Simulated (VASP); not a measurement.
# Rb3NaBe2ClF8 (a cell with a defect) in VASP: single point with PBE

Aim: the single point of Rb3NaBe2ClF8 (a cell with a defect) with PBE.

Program: VASP 6.6.1. These are calculated values, not measurements. Logs are shortened: lines on timing, memory, paths and dates and some standing lists are left out, and cuts for length are marked.

### Step 1. Starting point

The cell holds a defect, 15 atoms: a = 6.009 Å, b = 6.081 Å, c = 7.698 Å, α = 90.40°, β = 91.92°, γ = 120.88°.

The cell was built by a generator and needn't be a form met in nature.

### Step 2. Single point, PBE

File INCAR:

```
  ALGO = Fast
  EDIFF = 1E-6
  ENCUT = 520
  GGA = PE
  ISIF = 2
  ISMEAR = -1
  LASPH = T
  LCHARG = F
  LREAL = Auto
  LWAVE = F
  NBANDS = 64
  NELM = 100
  PREC = Accurate
  SIGMA = 0.1
```

File KPOINTS:

```
Automatic mesh
0
Gamma
  4 4 3
  0.5 0 0.5
```

File POSCAR:

```
Rb3NaBe2ClF8
1.0
    6.0077870000     -0.0676130000     -0.1003420000
   -3.0624480000      5.2532170000     -0.0211710000
   -0.1306090000     -0.1072270000      7.6963750000
Na Rb Be F Cl
1 3 2 8 1
Direct
    0.0164050000      0.0137160000      0.9918070000
    0.9916980000      0.9939160000      0.5044060000
    0.3497740000      0.6754530000      0.1522200000
    0.6603590000      0.3269300000      0.8542420000
    0.3495040000      0.6691820000      0.7543180000
    0.6932680000      0.3362310000      0.2622590000
    0.3326860000      0.6565700000      0.5567800000
    0.6531290000      0.2972660000      0.4578460000
    0.1921390000      0.8293850000      0.8385680000
    0.1904520000      0.3684000000      0.8384810000
    0.6095790000      0.8147610000      0.8260520000
    0.8238770000      0.1956310000      0.1589730000
    0.3582990000      0.1742990000      0.1822280000
    0.8052000000      0.6161570000      0.1755120000
    0.9807740000      0.5196210000      0.4760460000
```

Potentials or basis: VASP PAW PBE potentials, release 64 (Na_pv, Rb_sv, Be, F, Cl).

Started as:

```console
> cat potpaw_PBE.64/Na_pv/POTCAR potpaw_PBE.64/Rb_sv/POTCAR potpaw_PBE.64/Be/POTCAR potpaw_PBE.64/F/POTCAR potpaw_PBE.64/Cl/POTCAR > POTCAR
> mpirun -np 1 vasp_std > vasp.out
```

OUTCAR:

```text
EDIFF = 1E-6
   ENCUT = 520
   GGA = PE
   ISIF = 2
   ISMEAR = -1
   LASPH = T
   LREAL = Auto
   NELM = 100
   PREC = Accurate

 ion  position               nearest neighbor table
   1  0.016  0.014  0.992-  10 2.22  13 2.25   9 2.25   4 3.53   3 3.64   4 3.66   3 3.70   4 3.71
                             3 3.72   2 3.75   2 3.95
   2  0.992  0.994  0.504-  15 2.86  14 3.17  13 3.18   9 3.18  10 3.19  11 3.23  15 3.24  12 3.28
                             8 3.39   7 3.44   8 3.45   7 3.47   7 3.58   8 3.65   1 3.75   6 3.83
   3  0.350  0.675  0.152-  10 2.86   9 2.90  11 2.90  14 2.94  12 2.98  12 3.01  13 3.01   5 3.06
                            13 3.08  14 3.11   7 3.12  15 3.21   6 3.53   6 3.53   1 3.64   6 3.68
   4  0.660  0.327  0.854-  12 2.79  14 2.86   9 2.88  10 2.96  11 2.97  13 3.02   8 3.05  10 3.07
                             9 3.09   6 3.14  11 3.14  15 3.42   5 3.50   5 3.51   1 3.53   1 3.66
   5  0.350  0.669  0.754-  11 1.43   7 1.52  10 1.72   9 1.80   3 3.06   4 3.50   4 3.51   4 3.67
                             2 3.90   2 3.97   2 4.04
   6  0.693  0.336  0.262-   8 1.53  14 1.63  12 1.64  13 1.81  15 2.18   4 3.14   3 3.53   3 3.53
                             3 3.68   2 3.83   2 3.87
   7  0.333  0.657  0.557-   5 1.52  15 1.91   3 3.12   2 3.44   2 3.47   2 3.58
   8  0.653  0.297  0.458-   6 1.53  15 1.72   4 3.05   2 3.39   2 3.45   2 3.65
   9  0.192  0.829  0.839-   5 1.80   1 2.25   4 2.88   3 2.90   4 3.09   2 3.18
  10  0.190  0.368  0.838-   5 1.72   1 2.22   3 2.86   4 2.96   4 3.07   2 3.19
  11  0.610  0.815  0.826-   5 1.43   3 2.90   4 2.97   4 3.14   2 3.23
  12  0.824  0.196  0.159-   6 1.64   4 2.79   3 2.98   3 3.01   2 3.28
  13  0.358  0.174  0.182-   6 1.81   1 2.25   3 3.01   4 3.02   3 3.08   2 3.18
  14  0.805  0.616  0.176-   6 1.63   4 2.86   3 2.94   3 3.11   2 3.17
  15  0.981  0.520  0.476-   8 1.72   7 1.91   6 2.18   2 2.86   3 3.21   2 3.24   4 3.42

  LATTYP: Found a triclinic cell.
 ALAT       =     5.9649204587
 B/A-ratio  =     2.2029466754
 C/A-ratio  =     1.0073906835
 COS(alpha) =     0.0019584674
 COS(beta)  =     0.4842349249
 COS(gamma) =     0.7103713660

  Lattice vectors:

 A1 = (  -2.9453390000,  -5.1856040000,   0.1215130000)
 A2 = (  -0.0135000000, -10.5460480000,   7.8390590000)
 A3 = (  -6.0077870000,   0.0676130000,   0.1003420000)

Analysis of symmetry for initial positions (statically):
=====================================================================
 Subroutine PRICEL returns:
 Original cell was already a primitive cell.

 Routine SETGRP: Setting up the symmetry group for a
 triclinic supercell.

 Subroutine GETGRP returns: Found  1 space group operations
 (whereof  1 operations were pure point group operations)
 out of a pool of  2 trial point group operations.

The static configuration has the point symmetry C_1 .

Analysis of symmetry for dynamics (positions and initial velocities):
=====================================================================
 Subroutine PRICEL returns:
 Original cell was already a primitive cell.

 Routine SETGRP: Setting up the symmetry group for a
 triclinic supercell.

 Subroutine GETGRP returns: Found  1 space group operations
 (whereof  1 operations were pure point group operations)
 out of a pool of  2 trial point group operations.

The dynamic configuration has the point symmetry C_1 .

 Subroutine INISYM returns: Found  1 space group operations
 (whereof  1 operations are pure point group operations),
 and found     1 'primitive' translations

----------------------------------------------------------------------------------------

                                     Primitive cell

  volume of cell :     241.1900

  direct lattice vectors                    reciprocal lattice vectors
     6.007787000 -0.067613000 -0.100342000     0.167620817  0.097734223  0.004206205
    -3.062448000  5.253217000 -0.021171000     0.002202141  0.191654231  0.002707525
    -0.130609000 -0.107227000  7.696375000     0.002191425  0.001801414  0.129993585

  length of vectors
     6.009005298  6.080733904  7.698229958     0.194078357  0.191686005  0.130024535

  position of ions in fractional coordinates (direct lattice)
     0.016405000  0.013716000  0.991807000
     0.991698000  0.993916000  0.504406000
     0.349774000  0.675453000  0.152220000
     0.660359000  0.326930000  0.854242000
     0.349504000  0.669182000  0.754318000
     0.693268000  0.336231000  0.262259000
     0.332686000  0.656570000  0.556780000
[... 47 lines left out ...]

 Subroutine IBZKPT returns following result:
 ===========================================

 Found     24 irreducible k-points:

 Following reciprocal coordinates:
            Coordinates               Weight
  0.125000 -0.000000  0.166667      2.000000
  0.375000 -0.000000  0.166667      2.000000
 -0.375000 -0.000000  0.166667      2.000000
 -0.125000  0.000000  0.166667      2.000000
  0.125000  0.250000  0.166667      2.000000
  0.375000  0.250000  0.166667      2.000000
[... 16 lines left out ...]
  0.125000  0.500000  0.500000      2.000000
  0.375000  0.500000  0.500000      2.000000
   k-points           NKPTS =     24   k-points in BZ     NKDIM =     24   number of bands    NBANDS=     64
   number of dos      NEDOS =    301   number of ions     NIONS =     15
   total plane-waves  NPLWV = 138240
   dimension x,y,z NGX =    48 NGY =   48 NGZ =   60
   dimension x,y,z NGXF=    96 NGYF=   96 NGZF=  120
   ions per type =               1   3   2   8   1
   NGX,Y,Z   is equivalent  to a cutoff of  13.28, 13.12, 12.96 a.u.
   NGXF,Y,Z  is equivalent  to a cutoff of  26.56, 26.25, 25.91 a.u.
 SYSTEM =  unknown system
   PREC   = accura    normal or accurate (medium, high low for compatibility)
   ISTART =      0    job   : 0-new  1-cont  2-samecut
   ICHARG =      2    charge: 1-file 2-atom 10-const
   ISPIN  =      1    spin polarized calculation?
   LNONCOLLINEAR =      F non collinear calculations
   LSORBIT =      F    spin-orbit coupling
   LASPH  =      T    aspherical Exc in radial PAW
   ENCUT  =  520.0 eV  38.22 Ry    6.18 a.u.  11.17 11.31 14.31*2*pi/ulx,y,z
   NELM   =    100;   NELMIN=  2; NELMDL= -5     # of ELM steps
   EDIFF  = 0.1E-05   stopping-criterion for ELM
   LREAL  =      T    real-space projection
   EDIFFG = 0.1E-04   stopping-criterion for IOM
   NSW    =      0    number of steps for IOM
   IBRION =     -1    ionic relax: 0-MD 1-quasi-New 2-CG
   NFREE  =      0    steps in history (QN), initial steepest desc. (CG)
   ISIF   =      2    stress and relaxation
   ISYM   =      2    0-nonsym 1-usesym 2-fastsym
   POTIM  = 0.5000    time-step for ionic-motion
   TEBEG  =    0.0;   TEEND  =   0.0 temperature during run
   PSTRESS=    0.0 pullay stress
   NELECT =     101.0000    total number of electrons
   NUPDOWN=      -1.0000    fix difference up-down
   EMIN   =  10.00;   EMAX   =-10.00  energy-range for DOS
   EFERMI =   0.00;   METHOD = LEGACY
   ISMEAR =    -1;   SIGMA  =   0.10  broadening in eV -4-tet -1-fermi 0-gaus
   EFERMI_NEDOS =   21; number of points for ismear=-14 and -15
   IALGO  =     68    algorithm
   IMIX   =      4    mixing-type and parameters
     AMIX     =   0.40;   BMIX     =  1.00
     AMIX_MAG =   1.60;   BMIX_MAG =  1.00
  volume/ion in A,a.u.               =      16.08       108.51
  Fermi-wavevector in a.u.,A,eV,Ry     =   1.224792  2.314521 20.410298  1.500115
  Thomas-Fermi vector in A             =   2.359853
   LORBIT       =      0    0 simple, 1 ext, 2 COOP (PROOUT), +10 PAW based schemes
   GGA     = PE    functional components
   LHFCALC =     F    Hartree Fock is set to
   AEXX    =    0.0000 exact exchange contribution
   IVDW    =     0    specifies the selected vdW correction
   LEPSILON=     F    determine dielectric tensor
   LRPA    =     F    only Hartree local field effects (RPA)
 non-spin polarized calculation
 RMM-DIIS sequential band-by-band and
  energy-cutoff  :      520.00
  volume of cell :      241.19
 maximum number of plane-waves:      6513
 NGX is ok and might be reduce to    48
   NGX = 23   NGY = 23   NGZ = 29

 number of electron     101.0000015 magnetization

 Free energy of the ion-electron system (eV)
  ---------------------------------------------------
  ext. energy  EPLUGINS =         0.00000000
  ---------------------------------------------------
  free energy    TOTEN  =       -64.15685304 eV

  energy without entropy =      -64.03315616  energy(sigma->0) =      -64.09500460

 E-fermi :   3.2845     XC(G=0):  -8.6529

 val. band max:        3.2795784997   @ k =  -0.3750   0.2500   0.1667
 cond. band min:       3.2849598510   @ k =   0.3750   0.5000   0.1667
 fundamental gap:      0.0053813513
 Fermi energy:         3.2845245147

 k-point     1 :       0.1250   -0.0000    0.1667
  band No.  band energies     occupation
      1     -25.0083      2.00000
      2     -24.8437      2.00000
      3     -24.6623      2.00000
      4     -24.5434      2.00000
      5     -23.1194      2.00000
      6     -22.8542      2.00000
[... 1549 lines left out ...]
     61       8.7197      0.00000
     62       9.2209      0.00000
 [bands above 62 left out]

------------------------ aborting loop because EDIFF is reached ----------------------------------------

  FORCE on cell =-STRESS in cart. coord.  units (eV):
  Direction    XX          YY          ZZ          XY          YZ          ZX
  --------------------------------------------------------------------------------------
  -------------------------------------------------------------------------------------
  Total       18.0452813      8.7939491      7.1791930     12.9321926      3.9417157      7.6325543
  in kB      119.8712450     58.4164694     47.6899635     85.9060047     26.1840400     50.7015528
  external PRESSURE =      75.3258926 kB  Pullay stress =       0.0000000 kB

 VOLUME and BASIS-vectors are now :
 -----------------------------------------------------------------------------
  energy-cutoff  :      520.00
  volume of cell :      241.19
      direct lattice vectors                 reciprocal lattice vectors
     6.007787000 -0.067613000 -0.100342000     0.167620817  0.097734223  0.004206205
    -3.062448000  5.253217000 -0.021171000     0.002202141  0.191654231  0.002707525
    -0.130609000 -0.107227000  7.696375000     0.002191425  0.001801414  0.129993585

 POSITION                                       TOTAL-FORCE (eV/Angst)
 -----------------------------------------------------------------------------------
     -0.07299     -0.03540      7.63138        -0.081140     -0.203407      0.303226
      2.84821      5.10012      3.76155        -0.223970      0.692005     -0.043184
      0.01295      3.50833      1.12215        -0.055265     -0.022865      0.376520
      2.85452      1.58119      6.50138         0.010593      0.096721     -0.246664
     -0.04811      3.41084      5.75628        -2.180847     -1.128649      0.314082
      3.10106      1.69130      1.94176        -0.802154     -0.110922     -2.499379
     -0.08473      3.36691      4.23791         4.932683      2.148137      1.282557
      2.95370      1.46835      3.45192        -7.387123     -6.449591     -0.080894
     -1.49514      4.25403      6.41710         0.843208     -0.730883     -0.604588
     -0.09352      1.83250      6.42635        -0.034216      1.134158     -0.658788
      1.05917      4.15033      6.27919         1.751885      0.922011      0.745935
      4.32980      0.95494      1.13670        -0.741748      0.015110      0.596795
      1.59500      0.87187      1.36285         1.082811      0.508967      0.354807
      2.92760      3.16354      1.25697        -0.381860     -0.469833     -0.079820
      4.23879      2.61232      3.55441         3.267142      3.599040      0.239395
 -----------------------------------------------------------------------------------
    total drift:                                0.009159     -0.001576      0.003915

  FREE ENERGIE OF THE ION-ELECTRON SYSTEM (eV)
  ---------------------------------------------------
  free  energy   TOTEN  =       -64.1568530427 eV

  energy  without entropy=      -64.0331561632  energy(sigma->0) =      -64.09500460
```

Wall time 32 min (1 thread of Intel Xeon Platinum 8375C at 2.90GHz (Ice Lake), shared host); peak memory 0.5 GiB.

What came out:

- Free energy: -64.1569 eV
- Pressure: 7.5 GPa
- Largest force: 9.807 eV/Å
- Band gap on the k mesh: none (metal or under the smearing width)

Forces in eV/Å, atoms in the order of the input:
```
Na  -0.081 -0.203  0.303
Rb  -0.224  0.692 -0.043
Rb  -0.055 -0.023  0.377
Rb   0.011  0.097 -0.247
Be  -2.181 -1.129  0.314
Be  -0.802 -0.111 -2.499
F    4.933  2.148  1.283
F   -7.387 -6.450 -0.081
F    0.843 -0.731 -0.605
F   -0.034  1.134 -0.659
F    1.752  0.922  0.746
F   -0.742  0.015  0.597
F    1.083  0.509  0.355
F   -0.382 -0.470 -0.080
Cl   3.267  3.599  0.239
```

Caveat: an odd number of electrons without spin polarisation forces a metal; a magnetic or distorted state may lie lower.
